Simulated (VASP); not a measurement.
A 71-atom supercell of GaN (wurtzite) holds O on the N site with a neighbouring Ga vacancy in charge state -2. It is relaxed twice, with the total moment held at 0 and at 2 μB. Level of theory: PBE GGA, VASP's PBE PAW potentials (set 64) (plane waves; VASP). Settings: PREC = Normal, LREAL = Auto, ISYM = 0, NELECT = 288.0, EDIFF = 1E-5, 400 eV cut-off, 1×1×1 Γ-centred mesh, Gaussian smearing of 0.050 eV, potentials Ga N O.

The cell is charged, with a uniform compensating background. The supercell is sampled at Γ alone, which is coarse: total energies, pressure and levels can be off, energies of defects by several tenths of an eV.

Question: Which spin state lies lower, and by how much?

Answer: The state with 0 μB lies lower, by 0.61 eV.

The cell is a supercell with a defect, built from GaN (wurtzite).
